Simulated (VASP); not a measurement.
These are PBEsol GGA, VASP's PBE PAW potentials (set 64) (plane waves; VASP) values and carry that method's errors.

VASP input:

INCAR:
```
# general
SYSTEM =Ge
PREC   =Accurate
ENCUT  =480
LREAL  =.FALSE.
LASPH  =.TRUE.

# electronic loop
EDIFF  =1E-7
NELM   =100
ALGO   =Normal
LMAXMIX=4

# smearing
ISMEAR =1
SIGMA  =0.1

# functional
GGA    =PS

# ions
IBRION =2
NSW    =40
ISIF   =3
EDIFFG =-0.01
PSTRESS=300

# output
LWAVE  =.FALSE.
LCHARG =.FALSE.
```

### POSCAR
```
Ge
1
    0.0000000000     2.6121101533     2.6121101533
    2.6121101533     0.0000000000     2.6121101533
    2.6121101533     2.6121101533     0.0000000000
Ge
2
Direct
  0.0000000000   0.0000000000   0.0000000000
  0.2500000000   0.2500000000   0.2500000000
```

**KPOINTS**
```
Automatic mesh
0
Gamma
10 10 10
0 0 0
```

POTCAR, in this order: Ge_d (PBE.64 set). Program: vasp_std.

The resulting files:

### OUTCAR
```
 ion  position               nearest neighbor table
   1  0.000  0.000  0.000-   2 2.26   2 2.26   2 2.26   2 2.26
   2  0.250  0.250  0.250-   1 2.26   1 2.26   1 2.26   1 2.26
  LATTYP: Found a face centered cubic cell.
 ALAT       =     5.2242203066
 Subroutine PRICEL returns:
 Original cell was already a primitive cell.
 Subroutine GETGRP returns: Found 48 space group operations
The static configuration has the point symmetry T_d .
 The point group associated with its full space group is O_h .
The dynamic configuration has the point symmetry T_d .
 Subroutine INISYM returns: Found 48 space group operations
 Subroutine IBZKPT returns following result:
 Found     47 irreducible k-points:

 Following reciprocal coordinates:
            Coordinates               Weight
  0.000000  0.000000  0.000000      1.000000
  0.100000  0.000000  0.000000      8.000000
  0.200000  0.000000  0.000000      8.000000
  0.300000  0.000000  0.000000      8.000000
  0.400000  0.000000  0.000000      8.000000
  0.500000  0.000000  0.000000      4.000000
  0.100000  0.100000  0.000000      6.000000
  0.200000  0.100000  0.000000     24.000000
  0.300000  0.100000  0.000000     24.000000
  0.400000  0.100000  0.000000     24.000000
  0.500000  0.100000  0.000000     24.000000
 -0.400000  0.100000  0.000000     24.000000
 -0.300000  0.100000  0.000000     24.000000
 -0.200000  0.100000  0.000000     24.000000
 -0.100000  0.100000  0.000000     12.000000
  0.200000  0.200000  0.000000      6.000000
  0.300000  0.200000  0.000000     24.000000
  0.400000  0.200000  0.000000     24.000000
  0.500000  0.200000  0.000000     24.000000
 -0.400000  0.200000  0.000000     24.000000
 -0.300000  0.200000  0.000000     24.000000
 -0.200000  0.200000  0.000000     12.000000
  0.300000  0.300000  0.000000      6.000000
...
```

**OSZICAR**
```
       N       E                     dE             d eps       ncg     rms          rms(c)
DAV:   1     0.155112697936E+03    0.15511E+03   -0.14680E+04  1740   0.436E+03
DAV:   2     0.885773611280E+01   -0.14625E+03   -0.14356E+03  1692   0.512E+02
DAV:   3    -0.891909817107E+01   -0.17777E+02   -0.17650E+02  1846   0.139E+02
DAV:   4    -0.941199805646E+01   -0.49290E+00   -0.49237E+00  1952   0.271E+01
DAV:   5    -0.941927716919E+01   -0.72791E-02   -0.72787E-02  1892   0.331E+00    0.452E+00
DAV:   6    -0.922256551071E+01    0.19671E+00   -0.67838E-02  1802   0.234E+00    0.258E+00
DAV:   7    -0.912623316749E+01    0.96332E-01   -0.14233E-01  1810   0.307E+00    0.188E-01
DAV:   8    -0.912735532842E+01   -0.11222E-02   -0.77963E-03  1846   0.101E+00    0.610E-02
DAV:   9    -0.912743809765E+01   -0.82769E-04   -0.21096E-04  1944   0.134E-01    0.213E-02
DAV:  10    -0.912743389768E+01    0.42000E-05   -0.14341E-05  2154   0.623E-02    0.516E-03
DAV:  11    -0.912743452491E+01   -0.62723E-06   -0.18365E-06  1904   0.992E-03    0.284E-03
DAV:  12    -0.912743453758E+01   -0.12668E-07   -0.27835E-07  1512   0.930E-03
   1 F= -.24529900E+01 E0= -.24529392E+01  d E =-.245299E+01
       N       E                     dE             d eps       ncg     rms          rms(c)
DAV:   1    -0.910616185442E+01    0.21273E-01   -0.62235E-02  2246   0.569E+00    0.409E-01
DAV:   2    -0.910268440905E+01    0.34774E-02   -0.46755E-03  2182   0.163E+00    0.200E-01
DAV:   3    -0.910159850944E+01    0.10859E-02   -0.16965E-03  2254   0.848E-01    0.510E-02
DAV:   4    -0.910152687289E+01    0.71637E-04   -0.22501E-04  2168   0.332E-01    0.101E-02
DAV:   5    -0.910152320241E+01    0.36705E-05   -0.21338E-05  1934   0.104E-01    0.853E-03
DAV:   6    -0.910152357164E+01   -0.36923E-06   -0.14511E-06  2150   0.256E-02    0.527E-04
DAV:   7    -0.910152362520E+01   -0.53556E-07   -0.56059E-08   996   0.384E-03
   2 F= -.24528609E+01 E0= -.24528058E+01  d E =0.129052E-03
       N       E                     dE             d eps       ncg     rms          rms(c)
DAV:   1    -0.912227806817E+01   -0.20754E-01   -0.31534E-02  2240   0.409E+00    0.289E-01
DAV:   2    -0.912054363429E+01    0.17344E-02   -0.23325E-03  2182   0.114E+00    0.142E-01
DAV:   3    -0.911999051518E+01    0.55312E-03   -0.86800E-04  2254   0.605E-01    0.357E-02
DAV:   4    -0.911994661842E+01    0.43897E-04   -0.11563E-04  2170   0.239E-01    0.708E-03
DAV:   5    -0.911994583337E+01    0.78505E-06   -0.11309E-05  1918   0.763E-02    0.610E-03
DAV:   6    -0.911994537501E+01    0.45836E-06   -0.79338E-07  2090   0.190E-02    0.398E-04
DAV:   7    -0.911994533881E+01    0.36203E-07   -0.30635E-08   964   0.285E-03
   3 F= -.24530183E+01 E0= -.24529662E+01  d E =-.283468E-04
```

OUTCAR:
```
------------------------ aborting loop because EDIFF is reached ----------------------------------------
  FORCE on cell =-STRESS in cart. coord.  units (eV):
  Direction    XX          YY          ZZ          XY          YZ          ZX
  --------------------------------------------------------------------------------------
  Total        6.6701770      6.6701770      6.6701770      0.0000000     -0.0000000      0.0000000
  in kB      300.1462427    300.1462427    300.1462427      0.0000000     -0.0000000      0.0000000
  external PRESSURE =       0.1462427 kB  Pullay stress =     300.0000000 kB
  volume of cell :       35.61
      direct lattice vectors                 reciprocal lattice vectors
    -0.000000000  2.611129096  2.611129096    -0.191488043  0.191488043  0.191488043
     2.611129096  0.000000000  2.611129096     0.191488043 -0.191488043  0.191488043
     2.611129096  2.611129096  0.000000000     0.191488043  0.191488043 -0.191488043
 POSITION                                       TOTAL-FORCE (eV/Angst)
 -----------------------------------------------------------------------------------
      0.00000      0.00000      0.00000        -0.000000     -0.000000     -0.000000
      1.30556      1.30556      1.30556         0.000000      0.000000      0.000000
 -----------------------------------------------------------------------------------
    total drift:                                0.000000      0.000000      0.000000
  FREE ENERGIE OF THE ION-ELECTRON SYSTEM (eV)
  ---------------------------------------------------
  free  energy   TOTEN  =        -9.1199453388 eV

  energy  without entropy=       -9.1197890255  energy(sigma->0) =       -9.11989323
  enthalpy is  TOTEN    =        -2.4530183270 eV   P V=        6.6669270118

 reached required accuracy - stopping structural energy minimisation
```
(Selected blocks of OUTCAR.)

CONTCAR:
```
Ge
   1.00000000000000
    -0.0000000000000000    2.6111290961739182    2.6111290961739182
     2.6111290961739182    0.0000000000000000    2.6111290961739182
     2.6111290961739182    2.6111290961739182    0.0000000000000000
  Ge
     2
Direct
     0.0000000000000000    0.0000000000000000    0.0000000000000000
     0.2500000000000000    0.2500000000000000    0.2500000000000000
```

### OUTCAR
```
 val. band max:        7.5370852020   @ k =   0.0000   0.0000   0.0000

 cond. band min:       7.5981443511   @ k =   0.4000   0.4000   0.0000


 Fermi energy:         7.5558887266

 k-point     1 :       0.0000    0.0000    0.0000
  band No.  band energies     occupation
      1     -17.7621      2.00000
      2     -17.7621      2.00000
      3     -17.7621      2.00000
      4     -17.7030      2.00000
      5     -17.7030      2.00000
      6     -17.3184      2.00000
      7     -17.3184      2.00000
      8     -17.3184      2.00000
      9     -17.2685      2.00000
     10     -17.2685      2.00000
     11      -7.3713      2.00000
     12       7.5371      1.31219
     13       7.5371      1.31210
     14       7.5371      1.31210
     15       9.8984      0.00000
     16      10.1129      0.00000
     17      10.1129      0.00000
     18      10.1129      0.00000

 k-point     2 :       0.1000    0.0000    0.0000
  band No.  band energies     occupation
      1     -17.7737      2.00000
      2     -17.7737      2.00000
      3     -17.7594      2.00000
      4     -17.6868      2.00000
      5     -17.6868      2.00000
      6     -17.3288      2.00000
      7     -17.3288      2.00000
      8     -17.3221      2.00000
      9     -17.2603      2.00000
     10     -17.2603      2.00000
     11      -7.2184      2.00000
     12       5.8202      2.00000
     13       7.2088      2.00001
     14       7.2088      2.00001
     15       9.7545      0.00000
     16      10.5335      0.00000
     17      10.5335      0.00000
     18      11.5729      0.00000

 k-point     3 :       0.2000    0.0000    0.0000
  band No.  band energies     occupation
      1     -17.7901      2.00000
      2     -17.7901      2.00000
      3     -17.7522      2.00000
      4     -17.6595      2.00000
      5     -17.6595      2.00000
      6     -17.3461      2.00000
      7     -17.3461      2.00000
      8     -17.3319      2.00000
      9     -17.2475      2.00000
...
```

The compound is Ge in the diamond structure. This run relaxes it under an external pressure of 30 GPa, where real germanium has already left the diamond structure for denser, metallic phases, so the compressed cell is hypothetical. The small gap between the printed band edges is read on the k-mesh and without spin–orbit coupling. Symmetry was kept, so distortions that lower it aren't found.
